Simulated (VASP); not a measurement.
Here is the system:

```
MnPt3
1.0
    3.95750     0.00000     0.00000
    0.00000     3.95750     0.00000
    0.00000     0.00000     3.95750
Mn Pt
1 3
Direct
  0.00000   0.00000   0.00000
  0.00000   0.50000   0.50000
  0.50000   0.00000   0.50000
  0.50000   0.50000   0.00000
```

The numbers are results of LDA (Ceperley-Alder, Perdew-Zunger), VASP's LDA PAW potentials (set 64) (plane waves; VASP 6.6.1), not measurements. Settings: 300 eV cut-off, 9×9×9 Γ-centred mesh, Fermi-Dirac smearing of 0.10 eV, potentials Mn_pv Pt.

At this cut-off the stress carries a Pulay error, which pulls relaxed volumes low. The run has a spin-polarised start. Other spin orders were not tried in this run.

Q: Give the stress tensor in GPa (positive for a compressed cell).

A: 
```
-19.41    0.00    0.00
  0.00  -19.41    0.00
  0.00    0.00  -19.41
```
The pressure is its mean diagonal, -19.41 GPa.

The structure comes from a computed database's MnPt3 entry (Pm-3m); how it stands against other phases isn't given here. The cell was not relaxed at this level.
